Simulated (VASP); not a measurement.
OSZICAR of a VASP run on F2 (molecule in a box):

### OSZICAR
```
       N       E                     dE             d eps       ncg     rms          rms(c)
DAV:   1     0.113727675940E+03    0.11373E+03   -0.38334E+03    38   0.593E+02
DAV:   2     0.750326255689E+01   -0.10622E+03   -0.10576E+03    38   0.163E+02
DAV:   3    -0.110839857599E+02   -0.18587E+02   -0.18579E+02    28   0.703E+01
DAV:   4    -0.116238094976E+02   -0.53982E+00   -0.53978E+00    33   0.133E+01
DAV:   5    -0.116253974217E+02   -0.15879E-02   -0.15879E-02    33   0.615E-01    0.793E+00
DAV:   6    -0.781764327727E+01    0.38078E+01   -0.10291E+00    22   0.134E+01    0.461E+00
DAV:   7    -0.596920249931E+01    0.18484E+01   -0.86724E-01    25   0.109E+01    0.106E+00
DAV:   8    -0.858474530129E+01   -0.26155E+01   -0.82300E-01    22   0.889E+00    0.654E-01
DAV:   9    -0.540780224092E+01    0.31769E+01   -0.62146E-01    22   0.772E+00    0.399E-01
DAV:  10    -0.579901805677E+01   -0.39122E+00   -0.72658E-02    28   0.301E+00    0.993E-02
DAV:  11    -0.579216911883E+01    0.68489E-02   -0.13041E-03    25   0.404E-01    0.798E-02
DAV:  12    -0.608205203897E+01   -0.28988E+00   -0.44437E-02    22   0.242E+00    0.911E-02
DAV:  13    -0.660286655424E+01   -0.52081E+00   -0.14487E-01    22   0.354E+00    0.343E-01
DAV:  14    -0.656460899582E+01    0.38258E-01   -0.15602E-03    22   0.430E-01    0.334E-01
DAV:  15    -0.662882534148E+01   -0.64216E-01   -0.17612E-03    36   0.454E-01    0.377E-01
DAV:  16    -0.641253026068E+01    0.21630E+00   -0.21110E-02    22   0.169E+00    0.271E-01
DAV:  17    -0.639879921328E+01    0.13731E-01   -0.48462E-04    36   0.255E-01    0.255E-01
DAV:  18    -0.627908056205E+01    0.11972E+00   -0.18590E-02    30   0.164E+00    0.122E-01
DAV:  19    -0.620910873245E+01    0.69972E-01   -0.26624E-02    22   0.200E+00    0.510E-02
DAV:  20    -0.620962358813E+01   -0.51486E-03   -0.67200E-04    36   0.365E-01    0.536E-02
DAV:  21    -0.621938763396E+01   -0.97640E-02   -0.98040E-04    22   0.492E-01    0.466E-02
DAV:  22    -0.622015944647E+01   -0.77181E-03   -0.11532E-05    28   0.441E-02    0.466E-02
DAV:  23    -0.623549544741E+01   -0.15336E-01   -0.12983E-03    22   0.536E-01    0.435E-02
DAV:  24    -0.623471358634E+01    0.78186E-03   -0.13341E-04    22   0.168E-01    0.434E-02
DAV:  25    -0.619779181025E+01    0.36922E-01   -0.92115E-03    22   0.143E+00    0.664E-02
DAV:  26    -0.614585956920E+01    0.51932E-01   -0.22253E-02    22   0.187E+00    0.146E-01
DAV:  27    -0.616190306442E+01   -0.16043E-01   -0.94849E-04    22   0.359E-01    0.127E-01
DAV:  28    -0.616264741844E+01   -0.74435E-03   -0.99258E-05    30   0.121E-01    0.130E-01
DAV:  29    -0.616554669615E+01   -0.28993E-02   -0.82397E-05    22   0.141E-01    0.129E-01
DAV:  30    -0.614870312034E+01    0.16844E-01   -0.13735E-03    22   0.468E-01    0.136E-01
DAV:  31    -0.615256334675E+01   -0.38602E-02   -0.62784E-04    22   0.381E-01    0.129E-01
DAV:  32    -0.615574392635E+01   -0.31806E-02   -0.15309E-04    22   0.184E-01    0.129E-01
DAV:  33    -0.615771959085E+01   -0.19757E-02   -0.12872E-04    22   0.157E-01    0.121E-01
DAV:  34    -0.615958606117E+01   -0.18665E-02   -0.13062E-03    22   0.493E-01    0.863E-02
DAV:  35    -0.615738833978E+01    0.21977E-02   -0.15511E-04    22   0.174E-01    0.859E-02
DAV:  36    -0.615773639228E+01   -0.34805E-03   -0.12603E-04    22   0.133E-01    0.841E-02
DAV:  37    -0.615715974984E+01    0.57664E-03   -0.24948E-05    22   0.785E-02    0.820E-02
DAV:  38    -0.615859002557E+01   -0.14303E-02   -0.21724E-04    22   0.204E-01    0.663E-02
DAV:  39    -0.616314093425E+01   -0.45509E-02   -0.74279E-04    22   0.360E-01    0.420E-02
DAV:  40    -0.616235320075E+01    0.78773E-03   -0.37063E-05    22   0.940E-02    0.400E-02
DAV:  41    -0.616243728162E+01   -0.84081E-04   -0.57299E-05    25   0.907E-02    0.385E-02
DAV:  42    -0.616373650352E+01   -0.12992E-02   -0.12944E-04    22   0.154E-01    0.339E-02
DAV:  43    -0.616594559656E+01   -0.22091E-02   -0.97889E-05    22   0.149E-01    0.365E-02
DAV:  44    -0.616429294325E+01    0.16527E-02   -0.41405E-04    25   0.292E-01    0.308E-02
DAV:  45    -0.616464881383E+01   -0.35587E-03   -0.10516E-04    22   0.155E-01    0.311E-02
DAV:  46    -0.616484510543E+01   -0.19629E-03   -0.46690E-04    22   0.319E-01    0.333E-02
DAV:  47    -0.616483968509E+01    0.54203E-05   -0.13256E-04    22   0.160E-01    0.253E-02
DAV:  48    -0.616398901214E+01    0.85067E-03   -0.28238E-04    22   0.257E-01    0.192E-02
DAV:  49    -0.616381781444E+01    0.17120E-03   -0.29238E-04    22   0.249E-01    0.979E-03
DAV:  50    -0.616401824051E+01   -0.20043E-03   -0.12218E-04    22   0.181E-01    0.757E-03
DAV:  51    -0.616413939125E+01   -0.12115E-03   -0.15133E-04    22   0.193E-01    0.113E-02
DAV:  52    -0.616367499669E+01    0.46439E-03   -0.11590E-04    22   0.155E-01    0.736E-03
DAV:  53    -0.616382494762E+01   -0.14995E-03   -0.17121E-05    22   0.657E-02    0.721E-03
DAV:  54    -0.616408734385E+01   -0.26240E-03   -0.27897E-05    22   0.803E-02    0.852E-03
DAV:  55    -0.616394844749E+01    0.13890E-03   -0.76808E-05    22   0.141E-01    0.825E-03
DAV:  56    -0.616331694080E+01    0.63151E-03   -0.88111E-05    28   0.135E-01    0.993E-03
DAV:  57    -0.616405098001E+01   -0.73404E-03   -0.74774E-05    25   0.101E-01    0.905E-03
DAV:  58    -0.616398265388E+01    0.68326E-04   -0.68923E-06    22   0.438E-02    0.919E-03
DAV:  59    -0.616385855078E+01    0.12410E-03   -0.46990E-06    14   0.363E-02    0.932E-03
DAV:  60    -0.616395037228E+01   -0.91822E-04   -0.46632E-06    14   0.338E-02    0.923E-03
DAV:  61    -0.616370979829E+01    0.24057E-03   -0.11578E-04    22   0.164E-01    0.960E-03
DAV:  62    -0.616378475169E+01   -0.74953E-04   -0.12537E-05    22   0.572E-02    0.882E-03
DAV:  63    -0.616372950096E+01    0.55251E-04   -0.13938E-05    22   0.630E-02    0.860E-03
DAV:  64    -0.616378748501E+01   -0.57984E-04   -0.70115E-05    22   0.136E-01    0.638E-03
DAV:  65    -0.616387248471E+01   -0.85000E-04   -0.29063E-05    22   0.875E-02    0.327E-03
DAV:  66    -0.616382060356E+01    0.51881E-04   -0.30291E-05    22   0.864E-02    0.182E-03
DAV:  67    -0.616396624089E+01   -0.14564E-03   -0.50418E-05    22   0.108E-01    0.164E-03
DAV:  68    -0.616403226930E+01   -0.66028E-04   -0.76233E-06    22   0.400E-02    0.158E-03
DAV:  69    -0.616407586302E+01   -0.43594E-04   -0.14905E-05    22   0.644E-02    0.144E-03
DAV:  70    -0.616407233381E+01    0.35292E-05   -0.46642E-06    22   0.370E-02
   1 F= -.61640723E+01 E0= -.61640723E+01  d E =-.616407E+01
```

### Question
Which electronic solver shows in the log?

### Answer
It is blocked Davidson (ALGO = Normal, or the opening steps of other solvers). The INCAR had ALGO = Normal.

### Question
Can the final energy be trusted as converged?

### Answer
The run converged. It stopped with EDIFF = 1E-5, NELM = 100, NSW = 50 and EDIFFG = -0.03 after 1 ionic step (r2SCAN meta-GGA, plane waves, VASP's PBE PAW potentials (set 64)).

The cell is a molecule in a box.
